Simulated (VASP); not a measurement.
Method: PBE GGA, VASP's PBE PAW potentials (set 64) (plane waves; VASP).

VASP input:

KPOINTS:
```
Automatic mesh
0
Gamma
10 10 10
0 0 0
```

File POSCAR:
```
SiC
1.0
  0.0000000000   2.1568543069   2.1568543069
  2.1896998039   0.0000000000   2.1568543069
  2.1896998039   2.1568543069   0.0000000000
Si C
1 1
Cart
  0.0000000000   0.0000000000   0.0000000000
  1.0948499019   1.0784271535   1.0784271535
```

### INCAR
```
SYSTEM = SiC
PREC = Accurate
ENCUT = 600
EDIFF = 1E-7
NELM = 100
ALGO = Normal
LREAL = .FALSE.
LASPH = .TRUE.
ISMEAR = 0
SIGMA = 0.05
GGA = PE
LWAVE = .FALSE.
LCHARG = .FALSE.
ISIF = 2
```

POTCAR, in this order: Si C (PBE.64 set). Program: vasp_std.

The resulting files:

**OSZICAR**
```
       N       E                     dE             d eps       ncg     rms          rms(c)
DAV:   1     0.805567317914E+01    0.80557E+01   -0.44974E+03  1712   0.952E+02
DAV:   2    -0.165079034147E+02   -0.24564E+02   -0.23177E+02  2360   0.115E+02
DAV:   3    -0.169429382532E+02   -0.43503E+00   -0.43503E+00  1968   0.192E+01
DAV:   4    -0.169443892397E+02   -0.14510E-02   -0.14510E-02  2592   0.118E+00
DAV:   5    -0.169443896292E+02   -0.38951E-06   -0.38951E-06  1984   0.169E-02    0.897E+00
DAV:   6    -0.151130244047E+02    0.18314E+01   -0.76384E+00  1768   0.158E+01    0.395E+00
DAV:   7    -0.150541108507E+02    0.58914E-01   -0.36327E-01  2600   0.426E+00    0.180E+00
DAV:   8    -0.150461974377E+02    0.79134E-02   -0.19025E-02  1672   0.128E+00    0.161E-01
DAV:   9    -0.150464877290E+02   -0.29029E-03   -0.76337E-04  2672   0.242E-01    0.103E-01
DAV:  10    -0.150465938690E+02   -0.10614E-03   -0.19624E-04  2224   0.112E-01    0.220E-02
DAV:  11    -0.150465948523E+02   -0.98324E-06   -0.37980E-05  2152   0.385E-02    0.538E-03
DAV:  12    -0.150465950257E+02   -0.17340E-06   -0.14904E-06  1952   0.956E-03    0.135E-03
DAV:  13    -0.150465951027E+02   -0.77046E-07   -0.14314E-07  1672   0.320E-03
   1 F= -.15046595E+02 E0= -.15046595E+02  d E =-.151429E-10
```

**OUTCAR**
```
------------------------ aborting loop because EDIFF is reached ----------------------------------------
  FORCE on cell =-STRESS in cart. coord.  units (eV):
  Direction    XX          YY          ZZ          XY          YZ          ZX
  --------------------------------------------------------------------------------------
  Total        0.5042953      1.0161671      1.0161671      0.0000000      0.0000000      0.0000000
  in kB       39.6587766     79.9133829     79.9133829      0.0000000      0.0000000      0.0000000
  external PRESSURE =      66.4951808 kB  Pullay stress =       0.0000000 kB
  volume of cell :       20.37
      direct lattice vectors                 reciprocal lattice vectors
     0.000000000  2.156854307  2.156854307    -0.228341802  0.231819089  0.231819089
     2.189699804  0.000000000  2.156854307     0.228341802 -0.231819089  0.231819089
     2.189699804  2.156854307  0.000000000     0.228341802  0.231819089 -0.231819089
  FREE ENERGIE OF THE ION-ELECTRON SYSTEM (eV)
  ---------------------------------------------------
  free  energy   TOTEN  =       -15.0465951027 eV

  energy  without entropy=      -15.0465951027  energy(sigma->0) =      -15.04659510
```
(Selected blocks of OUTCAR.)

The compound is SiC in the zinc blende structure. This cell was strained or had an atom moved on purpose.
